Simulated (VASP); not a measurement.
A periodic (001) film of ZnS (zinc blende) under uniaxial in-plane strain, normal axis and ions relaxed with PBEsol. Gaps from PBEsol in VASP (PAW), over mesh and path in the film cell's folded zone.

```json
[
 {"strain (%)": "-1", "gap (eV)": "2.059"},
 {"strain (%)": "+1", "gap (eV)": "2.043"}
]
```

**Question.** Take the line through the two rows and predict the gap at +2 %.

**Answer.** The slope is -0.008 eV per cent, which gives 2.051 + (-0.008)(+2) = 2.04 eV. The run gave 2.00 eV, -0.04 eV from the line.

Runs of the series that failed, ran out of time, didn't relax or are held back are left out.

The compound is ZnS in the zinc blende structure.
